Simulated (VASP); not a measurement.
# Ca3Hg (Pm-3m) in VASP: notebook

Runs on Ca3Hg. Level: PBEsol. Tasks: single point, relaxation of cell and atoms.

All numbers are computed with VASP 6.6.1; they aren't measurements. Logs are shortened: lines on timing, memory, paths and dates and some standing lists are left out, and cuts for length are marked.

### 1 The cell of the first run

The structure is cubic, space group Pm-3m (No. 221). Conventional cell: a = 4.974 Å, b = 4.974 Å, c = 4.974 Å, α = 90.00°, β = 90.00°, γ = 90.00°. Hg (site symmetry m-3m) has 12 Ca at 3.52 Å within 4.6 Å. Ca (site symmetry 4/mmm) has 4 Hg at 3.52 Å and 8 Ca at 3.52 Å within 4.6 Å.

### 2 Single point, PBEsol

Input file INCAR:

```
PREC = Accurate
ENCUT = 520
EDIFF = 1E-6
ISMEAR = -1
SIGMA = 0.1
LREAL = False
LASPH = True
NELM = 80
ALGO = Normal
ISIF = 2
LWAVE = False
LCHARG = False
GGA = PS
NBANDS = 29
```

Input file KPOINTS:

```
regular mesh
0
Gamma
  10 10 10
```

Input file POSCAR:

```
Ca3Hg
1.0
    4.9744613635      0.0000000000      0.0000000000
    0.0000000000      4.9744613635      0.0000000000
    0.0000000000      0.0000000000      4.9744613635
Hg Ca
1 3
Direct
    0.0000000000      0.0000000000      0.0000000000
    0.0000000000      0.5000000000      0.5000000000
    0.5000000000      0.0000000000      0.5000000000
    0.5000000000      0.5000000000      0.0000000000
```

Potentials or basis: VASP PAW PBE potentials, release 64 (Hg, Ca_sv).

The run is started by

```bash
$ cat potpaw_PBE.64/Hg/POTCAR potpaw_PBE.64/Ca_sv/POTCAR > POTCAR
$ mpirun -np 1 vasp_std > vasp.out
```

OUTCAR:

```text
PREC = Accurate
   ENCUT = 520
   EDIFF = 1E-6
   ISMEAR = -1
   LREAL = False
   LASPH = True
   NELM = 80
   ISIF = 2
   GGA = PS

 ion  position               nearest neighbor table
   1  0.000  0.000  0.000-   2 3.52   3 3.52   4 3.52   2 3.52   3 3.52   2 3.52   4 3.52   2 3.52
                             3 3.52   4 3.52   3 3.52   4 3.52
   2  0.000  0.500  0.500-   1 3.52   1 3.52   1 3.52   1 3.52
   3  0.500  0.000  0.500-   1 3.52   1 3.52   1 3.52   1 3.52
   4  0.500  0.500  0.000-   1 3.52   1 3.52   1 3.52   1 3.52

  LATTYP: Found a simple cubic cell.
 ALAT       =     4.9744613635

  Lattice vectors:

 A1 = (   4.9744613635,   0.0000000000,   0.0000000000)
 A2 = (   0.0000000000,   4.9744613635,   0.0000000000)
 A3 = (   0.0000000000,   0.0000000000,   4.9744613635)

Analysis of symmetry for initial positions (statically):
=====================================================================
 Subroutine PRICEL returns:
 Original cell was already a primitive cell.

 Routine SETGRP: Setting up the symmetry group for a
 simple cubic supercell.

 Subroutine GETGRP returns: Found 48 space group operations
 (whereof 48 operations were pure point group operations)
 out of a pool of 48 trial point group operations.

The static configuration has the point symmetry O_h .

Analysis of symmetry for dynamics (positions and initial velocities):
=====================================================================
 Subroutine PRICEL returns:
 Original cell was already a primitive cell.

 Routine SETGRP: Setting up the symmetry group for a
 simple cubic supercell.

 Subroutine GETGRP returns: Found 48 space group operations
 (whereof 48 operations were pure point group operations)
 out of a pool of 48 trial point group operations.

The dynamic configuration has the point symmetry O_h .

 Subroutine INISYM returns: Found 48 space group operations
 (whereof 48 operations are pure point group operations),
 and found     1 'primitive' translations

----------------------------------------------------------------------------------------

                                     Primitive cell

  volume of cell :     123.0944

  direct lattice vectors                    reciprocal lattice vectors
     4.974461363  0.000000000  0.000000000     0.201026790  0.000000000  0.000000000
     0.000000000  4.974461363  0.000000000     0.000000000  0.201026790  0.000000000
     0.000000000  0.000000000  4.974461363     0.000000000  0.000000000  0.201026790

  length of vectors
     4.974461363  4.974461363  4.974461363     0.201026790  0.201026790  0.201026790

  position of ions in fractional coordinates (direct lattice)
     0.000000000  0.000000000  0.000000000
     0.000000000  0.500000000  0.500000000
     0.500000000  0.000000000  0.500000000
     0.500000000  0.500000000  0.000000000

  ion indices of the primitive-cell ions
   primitive index   ion index
                 1           1
                 2           2
                 3           3
                 4           4

----------------------------------------------------------------------------------------

 KPOINTS: regular mesh

Automatic generation of k-mesh.
 Grid dimensions read from file:
 generate k-points for:   10   10   10

 Generating k-lattice:

  Cartesian coordinates                     Fractional coordinates (reciprocal lattice)
     0.020102679  0.000000000  0.000000000     0.100000000  0.000000000  0.000000000
     0.000000000  0.020102679  0.000000000     0.000000000  0.100000000  0.000000000
     0.000000000  0.000000000  0.020102679     0.000000000  0.000000000  0.100000000

  Length of vectors
     0.020102679  0.020102679  0.020102679

  Shift w.r.t. Gamma in fractional coordinates (k-lattice)
     0.000000000  0.000000000  0.000000000

 Subroutine IBZKPT returns following result:
 ===========================================

 Found     56 irreducible k-points:

 Following reciprocal coordinates:
            Coordinates               Weight
  0.000000  0.000000  0.000000      1.000000
  0.100000  0.000000  0.000000      6.000000
  0.200000  0.000000  0.000000      6.000000
  0.300000  0.000000  0.000000      6.000000
  0.400000  0.000000  0.000000      6.000000
  0.500000  0.000000  0.000000      3.000000
[... 16 lines left out ...]
  0.200000  0.100000  0.100000     24.000000
  0.300000  0.100000  0.100000     24.000000
 [... further k-points ...]
   k-points           NKPTS =     56   k-points in BZ     NKDIM =     56   number of bands    NBANDS=     29
   number of dos      NEDOS =    301   number of ions     NIONS =      4
   total plane-waves  NPLWV =  64000
   dimension x,y,z NGX =    40 NGY =   40 NGZ =   40
   dimension x,y,z NGXF=    80 NGYF=   80 NGZF=   80
   ions per type =               1   3
   NGX,Y,Z   is equivalent  to a cutoff of  13.37, 13.37, 13.37 a.u.
   NGXF,Y,Z  is equivalent  to a cutoff of  26.74, 26.74, 26.74 a.u.
 SYSTEM =  unknown system
   PREC   = accura    normal or accurate (medium, high low for compatibility)
   ISTART =      0    job   : 0-new  1-cont  2-samecut
   ICHARG =      2    charge: 1-file 2-atom 10-const
   ISPIN  =      1    spin polarized calculation?
   LNONCOLLINEAR =      F non collinear calculations
   LSORBIT =      F    spin-orbit coupling
   LASPH  =      T    aspherical Exc in radial PAW
   ENCUT  =  520.0 eV  38.22 Ry    6.18 a.u.   9.25  9.25  9.25*2*pi/ulx,y,z
   NELM   =     80;   NELMIN=  2; NELMDL= -5     # of ELM steps
   EDIFF  = 0.1E-05   stopping-criterion for ELM
   LREAL  =      F    real-space projection
   EDIFFG = 0.1E-04   stopping-criterion for IOM
   NSW    =      0    number of steps for IOM
   IBRION =     -1    ionic relax: 0-MD 1-quasi-New 2-CG
   NFREE  =      0    steps in history (QN), initial steepest desc. (CG)
   ISIF   =      2    stress and relaxation
   ISYM   =      2    0-nonsym 1-usesym 2-fastsym
   POTIM  = 0.5000    time-step for ionic-motion
   TEBEG  =    0.0;   TEEND  =   0.0 temperature during run
   PSTRESS=    0.0 pullay stress
   NELECT =      42.0000    total number of electrons
   NUPDOWN=      -1.0000    fix difference up-down
   EMIN   =  10.00;   EMAX   =-10.00  energy-range for DOS
   EFERMI =   0.00;   METHOD = LEGACY
   ISMEAR =    -1;   SIGMA  =   0.10  broadening in eV -4-tet -1-fermi 0-gaus
   EFERMI_NEDOS =   21; number of points for ismear=-14 and -15
   IALGO  =     38    algorithm
   IMIX   =      4    mixing-type and parameters
     AMIX     =   0.40;   BMIX     =  1.00
     AMIX_MAG =   1.60;   BMIX_MAG =  1.00
  volume/ion in A,a.u.               =      30.77       207.67
  Fermi-wavevector in a.u.,A,eV,Ry     =   1.143963  2.161776 17.805273  1.308651
  Thomas-Fermi vector in A             =   2.280656
   LORBIT       =      0    0 simple, 1 ext, 2 COOP (PROOUT), +10 PAW based schemes
   GGA     = PS    functional components
   LHFCALC =     F    Hartree Fock is set to
   AEXX    =    0.0000 exact exchange contribution
   IVDW    =     0    specifies the selected vdW correction
   LEPSILON=     F    determine dielectric tensor
   LRPA    =     F    only Hartree local field effects (RPA)
 non-spin polarized calculation
  energy-cutoff  :      520.00
  volume of cell :      123.09
 maximum number of plane-waves:      3362
 NGX is ok and might be reduce to    40
   NGX = 19   NGY = 19   NGZ = 19

 number of electron      41.9999994 magnetization

 Free energy of the ion-electron system (eV)
  ---------------------------------------------------
  ext. energy  EPLUGINS =         0.00000000
  ---------------------------------------------------
  free energy    TOTEN  =        -7.91936185 eV

  energy without entropy =       -7.76270055  energy(sigma->0) =       -7.84103120

 E-fermi :   2.8297     XC(G=0):  -9.0781

 val. band max:        2.8278722386   @ k =   0.4000   0.3000   0.3000
 cond. band min:       2.8373402906   @ k =   0.5000   0.4000   0.4000
 fundamental gap:      0.0094680520
 Fermi energy:         2.8296792445

 k-point     1 :       0.0000    0.0000    0.0000
  band No.  band energies     occupation
      1     -38.5797      2.00000
      2     -38.5238      2.00000
      3     -38.5238      2.00000
      4     -19.7913      2.00000
      5     -19.7913      2.00000
      6     -19.7913      2.00000
[... 21 lines left out ...]
     28       6.5056      0.00000
     29       6.5060      0.00000

 k-point     2 :       0.1000    0.0000    0.0000
  band No.  band energies     occupation
      1     -38.5784      2.00000
      2     -38.5250      2.00000
      3     -38.5238      2.00000
      4     -19.7875      2.00000
      5     -19.7875      2.00000
      6     -19.7855      2.00000
[... 21 lines left out ...]
     28       6.4576      0.00000
     29       6.5418      0.00000

 k-point     3 :       0.2000    0.0000    0.0000
  band No.  band energies     occupation
      1     -38.5749      2.00000
      2     -38.5285      2.00000
      3     -38.5238      2.00000
      4     -19.7768      2.00000
      5     -19.7768      2.00000
      6     -19.7685      2.00000
[... 21 lines left out ...]
     28       6.3259      0.00000
     29       6.3678      0.00000

 k-point     4 :       0.3000    0.0000    0.0000
  band No.  band energies     occupation
      1     -38.5697      2.00000
      2     -38.5336      2.00000
      3     -38.5237      2.00000
      4     -19.7616      2.00000
      5     -19.7616      2.00000
      6     -19.7415      2.00000
[... 597 lines left out ...]
     28       6.4172      0.00000
     29       6.5452      0.00000

 k-point    23 :       0.2000    0.1000    0.1000
  band No.  band energies     occupation
      1     -38.5727      2.00000
      2     -38.5289      2.00000
      3     -38.5255      2.00000
      4     -19.7926      2.00000
      5     -19.7600      2.00000
      6     -19.7476      2.00000
[... 21 lines left out ...]
     28       6.2555      0.00000
     29       6.5256      0.00000

 k-point    24 :       0.3000    0.1000    0.1000
  band No.  band energies     occupation
      1     -38.5677      2.00000
      2     -38.5338      2.00000
      3     -38.5255      2.00000
      4     -19.7818      2.00000
      5     -19.7451      2.00000
      6     -19.7223      2.00000
[... 21 lines left out ...]
     28       5.9150      0.00000
     29       6.2288      0.00000

 [... further k-points ...]

------------------------ aborting loop because EDIFF is reached ----------------------------------------

  FORCE on cell =-STRESS in cart. coord.  units (eV):
  Direction    XX          YY          ZZ          XY          YZ          ZX
  --------------------------------------------------------------------------------------
  -------------------------------------------------------------------------------------
  Total        0.1964587      0.1964587      0.1964587      0.0000000     -0.0000000      0.0000000
  in kB        2.5570766      2.5570766      2.5570766      0.0000000     -0.0000000      0.0000000
  external PRESSURE =       2.5570766 kB  Pullay stress =       0.0000000 kB

 VOLUME and BASIS-vectors are now :
 -----------------------------------------------------------------------------
  energy-cutoff  :      520.00
  volume of cell :      123.09
      direct lattice vectors                 reciprocal lattice vectors
     4.974461363  0.000000000  0.000000000     0.201026790  0.000000000  0.000000000
     0.000000000  4.974461363  0.000000000     0.000000000  0.201026790  0.000000000
     0.000000000  0.000000000  4.974461363     0.000000000  0.000000000  0.201026790

 POSITION                                       TOTAL-FORCE (eV/Angst)
 -----------------------------------------------------------------------------------
      0.00000      0.00000      0.00000         0.000000      0.000000      0.000000
      0.00000      2.48723      2.48723         0.000000      0.000000      0.000000
      2.48723      0.00000      2.48723         0.000000      0.000000      0.000000
      2.48723      2.48723      0.00000         0.000000      0.000000      0.000000
 -----------------------------------------------------------------------------------
    total drift:                               -0.000000     -0.000000     -0.000000

  FREE ENERGIE OF THE ION-ELECTRON SYSTEM (eV)
  ---------------------------------------------------
  free  energy   TOTEN  =        -7.9193618545 eV

  energy  without entropy=       -7.7627005528  energy(sigma->0) =       -7.84103120
```

Run time: 90 s. Hardware: 1 thread of Intel Xeon 6975P-C (Granite Rapids), shared host; peak memory 0.36 GiB.

What came out:

| Item | Value |
| --- | --- |
| Free energy | -7.9194 eV |
| Pressure | 0.3 GPa |
| Band gap on the k mesh | zero (bands 21 and 22 overlap by 1.03 eV) |

Levels at points of the mesh, in eV from the Fermi level:
```tsv
k point	band 19	band 20	band 21	band 22	band 23	band 24
(0.00, 0.00, 0.00)	-1.70	0.62	0.62	1.03	1.03	1.03
(0.50, 0.00, 0.00)	-3.03	-0.24	0.29	0.29	1.29	1.60
(0.50, 0.50, 0.00)	-1.83	-1.83	-0.95	0.33	1.12	1.49
(0.50, 0.50, 0.50)	-0.41	-0.41	-0.41	-0.27	-0.27	-0.27
```

Caveat: the PAW data sets were made with another functional, which shifts forces and pressure a little; spin-orbit coupling is left out, which moves the levels of the heavy elements.

### 3 Relaxation of cell and atoms, PBEsol

This run uses another cell than the first one, of 31.08 Å³/atom.

Input file INCAR:

```
PREC = Accurate
ENCUT = 600
EDIFF = 1E-7
ISMEAR = -1
SIGMA = 0.1
LREAL = False
LASPH = True
NELM = 100
ALGO = Normal
ISIF = 3
LWAVE = False
LCHARG = False
GGA = PS
IBRION = 2
NSW = 80
EDIFFG = -0.03
```

Input file KPOINTS:

```
Automatic mesh
0
Gamma
  9 9 9
```

Input file POSCAR:

```
Ca3Hg
1.0
    4.9911543120      0.0000000000      0.0000000000
    0.0000000000      4.9911543120      0.0000000000
    0.0000000000      0.0000000000      4.9911543120
Hg Ca
1 3
Direct
    0.0000000000      0.0000000000      0.0000000000
    0.0000000000      0.5000000000      0.5000000000
    0.5000000000      0.0000000000      0.5000000000
    0.5000000000      0.5000000000      0.0000000000
```

Potentials or basis: VASP PAW PBE potentials, release 64 (Hg, Ca_sv).

The run is started by

```bash
$ cat potpaw_PBE.64/Hg/POTCAR potpaw_PBE.64/Ca_sv/POTCAR > POTCAR
$ mpirun -np 1 vasp_std > vasp.out
```

OUTCAR:

```text
PREC = Accurate
   ENCUT = 600
   EDIFF = 1E-7
   ISMEAR = -1
   LREAL = False
   LASPH = True
   NELM = 100
   ISIF = 3
   GGA = PS
   IBRION = 2
   NSW = 80
   EDIFFG = -0.03

 ion  position               nearest neighbor table
   1  0.000  0.000  0.000-
   2  0.000  0.500  0.500-
   3  0.500  0.000  0.500-
   4  0.500  0.500  0.000-
[... 871 lines left out ...]

  FORCE on cell =-STRESS in cart. coord.  units (eV):
  Direction    XX          YY          ZZ          XY          YZ          ZX
  --------------------------------------------------------------------------------------
  -------------------------------------------------------------------------------------
  Total        0.0384450      0.0384450      0.0384450     -0.0000000      0.0000000     -0.0000000
  in kB        0.4953897      0.4953897      0.4953897     -0.0000000      0.0000000     -0.0000000
  external PRESSURE =       0.4953897 kB  Pullay stress =       0.0000000 kB

 VOLUME and BASIS-vectors are now :
 -----------------------------------------------------------------------------
  energy-cutoff  :      600.00
  volume of cell :      124.34
      direct lattice vectors                 reciprocal lattice vectors
     4.991154312  0.000000000  0.000000000     0.200354455  0.000000000  0.000000000
     0.000000000  4.991154312  0.000000000     0.000000000  0.200354455  0.000000000
     0.000000000  0.000000000  4.991154312     0.000000000  0.000000000  0.200354455

 POSITION                                       TOTAL-FORCE (eV/Angst)
 -----------------------------------------------------------------------------------
      0.00000      0.00000      0.00000         0.000000      0.000000      0.000000
      0.00000      2.49558      2.49558         0.000000      0.000000      0.000000
      2.49558      0.00000      2.49558         0.000000      0.000000      0.000000
      2.49558      2.49558      0.00000         0.000000      0.000000      0.000000
 -----------------------------------------------------------------------------------
    total drift:                               -0.000000      0.000000     -0.000000

  FREE ENERGIE OF THE ION-ELECTRON SYSTEM (eV)
  ---------------------------------------------------
  free  energy   TOTEN  =        -7.9187191714 eV

  energy  without entropy=       -7.7590508138  energy(sigma->0) =       -7.83888499

 reached required accuracy - stopping structural energy minimisation
```

Wall time 57 s (1 thread of Intel Xeon 6975P-C (Granite Rapids), shared host); peak memory 0.32 GiB.

What came out:

```
Free energy             : -7.9187 eV
Pressure after relaxing : 0.0 GPa
Band gap on the k mesh  : zero (bands 21 and 22 overlap by 0.92 eV)
```

Final structure:
```
CELL_PARAMETERS angstrom
4.99115 0.00000 0.00000
0.00000 4.99115 0.00000
0.00000 0.00000 4.99115
ATOMIC_POSITIONS crystal
Hg 0.00000 0.00000 0.00000
Ca 0.00000 0.50000 0.50000
Ca 0.50000 0.00000 0.50000
Ca 0.50000 0.50000 0.00000
```

Caveat: the relaxation stopped at its first step, so nothing moved; the PAW data sets were made with another functional, which shifts forces and pressure a little; spin-orbit coupling is left out, which moves the levels of the heavy elements.
